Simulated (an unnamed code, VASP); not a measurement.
# Ti16Sb in two plane-wave programs, part 3 of 3

Aim: how closely do two programs agree when they are given the same cell, functional and k mesh? Of the first pair: The cell is taken from a series of runs on this material, whose earlier steps may have relaxed, scaled, displaced or heated it; both programs get it as it stands.

VASP 6.6.1 and the unnamed code.

So far. Step 4 (Differences): The forces differ by 3.4 meV/Å r.m.s., which is 1.5 % of the r.m.s. force of 0.227 eV/Å (both taken over all components). Where the cell holds vacuum, a pressure given here is an average over it and none of the material.

**6. VASP: single point, PBE, start cell, pair 2**

Level of this step: PBE; plane waves and PAW (Sb, Ti_sv) (VASP).

The same cell, functional, mesh and smearing now go to VASP, with its own data sets.

INCAR reads:

```
SYSTEM = Ti16Sb
PREC = Accurate
ENCUT = 400
EDIFF = 1E-06
NELM = 120
ISMEAR = -1
SIGMA = 0.05
LREAL = .FALSE.
ALGO = Normal
GGA = PE
NBANDS = 122
LASPH = .TRUE.
LORBIT = 11
LWAVE = .FALSE.
LCHARG = .FALSE.
ISIF = 2
LDIPOL = .TRUE.
IDIPOL = 3
DIPOL = 0.5 0.5 0.475
LVHAR = .TRUE.
GGA_COMPAT = .FALSE.
NELMDL = -8
KPAR = 4
```

POSCAR reads:

```
Ti16Sb
1.0
    5.8800000000      0.0000000000      0.0000000000
    2.9400000000      5.0922293743      0.0000000000
    0.0000000000      0.0000000000     23.7250000000
Sb Ti
1 16
Direct
    0.3350678367      0.3333333743      0.6838777661
    0.0000000000      0.0000000000      0.6101159115
    0.5000000000      0.0000000000      0.6101159115
    0.9999999693      0.5000000614      0.6101159115
    0.4999999693      0.5000000614      0.6101159115
    0.8333333129      0.3333333743      0.5121180190
    0.3333333129      0.3333333743      0.5121180190
    0.8333333803      0.8333332394      0.5121180190
    0.3333333803      0.8333332394      0.5121180190
    0.0000000000      0.0000000000      0.4141201264
    0.5000000000      0.0000000000      0.4141201264
    0.9999999693      0.5000000614      0.4141201264
    0.4999999693      0.5000000614      0.4141201264
    0.8333333129      0.3333333743      0.3161222339
    0.3333333129      0.3333333743      0.3161222339
    0.8333333803      0.8333332394      0.3161222339
    0.3333333803      0.8333332394      0.3161222339
```

KPOINTS reads:

```
Automatic mesh
0
Gamma
6 6 1
0 0 0
```

The projector-augmented-wave data sets are Sb and Ti_sv (PBE family, release 64).

Run with:

```
mpirun -np 4 vasp_std
```

Numbers of over 12 decimals in the logs are rounded to 6 here.

Output:

```text
[banner, memory and clock lines left out]
running    4 mpi-ranks, on    1 nodes
[...]
[... a notice as in an earlier step ...]

 LDA part: xc-table for (Slater+PW92), standard interpolation
 POSCAR, INCAR and KPOINTS ok, starting setup
[...]
entering main loop
       N       E                     dE             d eps       ncg     rms          rms(c)
DAV:   1     0.239151971150E+04    0.23915E+04   -0.94274E+04  5568   0.142E+03
DAV:   2     0.221008099671E+03   -0.21705E+04   -0.21243E+04  5032   0.501E+02
DAV:   3    -0.687519679386E+02   -0.28976E+03   -0.27978E+03  7532   0.165E+02
DAV:   4    -0.135471111127E+03   -0.66719E+02   -0.65774E+02  6984   0.623E+01
[...]
DAV:  45    -0.122288841176E+03   -0.17796E-05   -0.15429E-07  2880   0.142E-03    0.207E-03
DAV:  46    -0.122288842569E+03   -0.13927E-05   -0.12786E-07  2928   0.109E-03    0.171E-03
DAV:  47    -0.122288843074E+03   -0.50549E-06   -0.69974E-08  2872   0.102E-03
   1 F= -.12228884E+03 E0= -.12216357E+03  d E =-.250538E+00
```

OUTCAR, selected parts (step 6):

```text
  Total       -2.0234674     -2.0232744      3.5120081      0.0980828     -0.0014795     -0.1140672
  in kB       -4.5636811     -4.5632457      7.9209010      0.2212136     -0.0033368     -0.2572644
  external PRESSURE =      -0.4020086 kB  Pullay stress =       0.0000000 kB

 POSITION                                       TOTAL-FORCE (eV/Angst)
 -----------------------------------------------------------------------------------
      2.95020      1.69741     16.22500        -0.065526     -0.000882      6.508919
      0.00000      0.00000     14.47500        -0.005203      0.000022     -0.246221
      2.94000      0.00000     14.47500        -0.011981     -1.774631     -2.465831
      7.35000      2.54611     14.47500        -1.495698      0.856861     -2.403865
      4.41000      2.54611     14.47500         1.578757      0.918653     -2.529572
      5.88000      1.69741     12.15000         0.002520     -0.097354      0.466633
      2.94000      1.69741     12.15000        -0.004069     -0.000003      0.166337
      7.35000      4.24352     12.15000         0.084965      0.047589      0.466994
      4.41000      4.24352     12.15000        -0.083674      0.049755      0.466309
      0.00000      0.00000      9.82500        -0.000453     -0.000004     -0.594345
      2.94000      0.00000      9.82500         0.000087     -0.023572     -0.626878
      7.35000      2.54611      9.82500        -0.020422      0.011839     -0.627454
      4.41000      2.54611      9.82500         0.020399      0.011728     -0.626236
      5.88000      1.69741      7.50000         0.000009     -0.000525      0.501066
[...]
-----------------------------------------------------------------------------------
    total drift:                               -0.000041     -0.000008      0.001431

  FREE ENERGIE OF THE ION-ELECTRON SYSTEM (eV)
  ---------------------------------------------------
  free  energy   TOTEN  =      -122.2888430743 eV

  energy  without entropy=     -122.0383048517  energy(sigma->0) =     -122.16357396

[... 2 parts as in an earlier step ...]

[... 1 further part left out ...]
[key lines of the parts left out:]
E-fermi :   1.1074
```

**7. Differences**

What differs besides the data sets and the points named for the pairs above, as far as they apply: the data sets hold 207 valence electrons in the unnamed code (on its default PAW (the set named soft_2) files) and 197 in VASP. Total energies have different zeros and are not compared.

Forces on 9 of the 17 atoms, those with the largest forces and the largest differences (eV/Å; atoms numbered as in POSCAR):

```tsv
atom	unnamed code x, y, z	VASP x, y, z
Sb1	-0.067, -0.001, 6.531	-0.066, -0.001, 6.509
Ti3	-0.012, -1.776, -2.465	-0.012, -1.775, -2.466
Ti4	-1.496, 0.857, -2.402	-1.496, 0.857, -2.404
Ti5	1.581, 0.920, -2.529	1.579, 0.919, -2.530
Ti11	0.000, -0.024, -0.628	0.000, -0.024, -0.627
Ti12	-0.021, 0.012, -0.629	-0.020, 0.012, -0.627
Ti13	0.021, 0.012, -0.628	0.020, 0.012, -0.626
Ti15	0.000, 0.000, 0.534	0.000, 0.000, 0.542
Ti16	0.000, 0.000, 0.493	0.001, 0.000, 0.501
```

The forces differ by 3.9 meV/Å r.m.s., which is 0.3 % of the r.m.s. force of 1.200 eV/Å (both taken over all components). Where the cell holds vacuum, a pressure given here is an average over it and none of the material.

**8. The unnamed code: relaxation, PBE**

This run makes the geometry at which the two programs are then compared.

The structure compared here is the end of the unnamed-code relaxation.

This is the run of step 5 again, met here at its other cell.

**9. VASP: single point, PBE, relaxed atoms in a fixed cell, pair 3**

The same cell, functional, mesh and smearing now go to VASP, with its own data sets.

Edit INCAR of step 6 so:

```diff
@@ -18,3 +18,3 @@
 IDIPOL = 3
-DIPOL = 0.5 0.5 0.475
+DIPOL = 0.5 0.5 0.476
 LVHAR = .TRUE.
```

POSCAR reads:

```
Ti16Sb
1.0
    5.8800000000      0.0000000000      0.0000000000
    2.9400000000      5.0922293743      0.0000000000
    0.0000000000      0.0000000000     23.7250000000
Sb Ti
1 16
Direct
    0.3341258800      0.3333296339      0.7002661348
    0.0000060057      0.9999995664      0.6146876458
    0.4977257338      0.0044962355      0.6065427310
    0.0046117995      0.4976791204      0.6065855491
    0.4977962833      0.4978185892      0.6065004441
    0.8379889781      0.3241958822      0.5160774435
    0.3332915757      0.3333325425      0.5120543309
    0.8379270394      0.8378388413      0.5160995634
    0.3241623789      0.8379616397      0.5160545954
    0.0000000000      0.0000000000      0.4141201260
    0.5000000000      0.0000000000      0.4141201260
    0.0000000000      0.5000000000      0.4141201260
    0.5000000000      0.5000000000      0.4141201260
    0.8333333330      0.3333333330      0.3161222340
    0.3333333330      0.3333333330      0.3161222340
    0.8333333330      0.8333333330      0.3161222340
    0.3333333330      0.8333333330      0.3161222340
```

KPOINTS is that of step 6.

Run with:

```
mpirun -np 4 vasp_std
```

Output:

```text
[... set-up lines as in an earlier step ...]
 entering main loop
       N       E                     dE             d eps       ncg     rms          rms(c)
[... 50 cycles as in an earlier step ...]
   1 F= -.12370133E+03 E0= -.12358218E+03  d E =-.238298E+00
```

OUTCAR, selected parts (step 9):

```text
[... 6 parts as in an earlier step ...]

[... 1 further part left out ...]
[key lines of the parts left out:]
E-fermi :   1.0776
```

**10. Side by side**

What differs besides the data sets and the points named for the pairs above, as far as they apply: the data sets hold 207 valence electrons in the unnamed code (on its default PAW (the set named soft_2) files) and 197 in VASP. Total energies have different zeros and are not compared.

Both answers:

```tsv
quantity	unnamed code	VASP	difference
work function, lower of the two faces (eV)	4.45	4.45	0.00
work function, higher of the two faces (eV)	4.71	4.72	0.00
```

Forces on 9 of the 17 atoms, those with the largest forces and the largest differences (eV/Å; atoms numbered as in POSCAR):

```tsv
atom	unnamed code x, y, z	VASP x, y, z
Ti6	0.000, -0.005, 0.001	0.000, -0.008, -0.006
Ti9	-0.004, 0.002, 0.002	-0.006, 0.004, -0.006
Ti11	0.000, -0.085, -0.634	0.000, -0.084, -0.633
Ti12	-0.073, 0.042, -0.633	-0.073, 0.042, -0.632
Ti13	0.073, 0.042, -0.634	0.073, 0.042, -0.633
Ti14	0.000, 0.035, 0.556	0.000, 0.035, 0.564
Ti15	0.000, 0.000, 0.571	0.000, 0.000, 0.579
Ti16	-0.030, -0.017, 0.556	-0.030, -0.017, 0.564
Ti17	0.030, -0.018, 0.556	0.030, -0.018, 0.564
```

The forces differ by 3.4 meV/Å r.m.s., which is 1.5 % of the r.m.s. force of 0.227 eV/Å (both taken over all components). Where the cell holds vacuum, a pressure given here is an average over it and none of the material.

**11. Results**

| Quantity | Value |
| --- | --- |
| r.m.s. force difference (single point, PBE, pair 1) | 1.5 % of the r.m.s. force |
| r.m.s. force difference (single point, PBE, start cell, pair 2) | 0.32 % of the r.m.s. force |
| r.m.s. force difference (single point, PBE, relaxed atoms in a fixed cell, pair 3) | 1.5 % of the r.m.s. force |

The r.m.s. force difference is 1.5 % of the r.m.s. force (single point, PBE, pair 1), within the 3 % picked in this series as the mark of a large difference. The data sets hold unlike numbers of valence electrons (207 in the unnamed code and 197 in VASP), so part of the differences may come from the potentials. Pairs 1 and 3 hold one cell, so they aren't independent. Such differences can come from data sets, numerical settings and the points named under the comparisons, not from the functional's error against experiment.

[Lines on the potential files, build, host, timing and source positions are cut from VASP's logs without a mark.]

[Logs are printed without paths, hosts, clocks, repeated set-up lines and the standing remarks that a program may print on its own settings, such as how far it seeks lower states.]

[Hosts, paths, dates, database ids (printed as entryN), source tags and the programs' standing remarks are cut or masked in the printed files.]

[VASP runs that did not converge can be left out without a line of their own.]
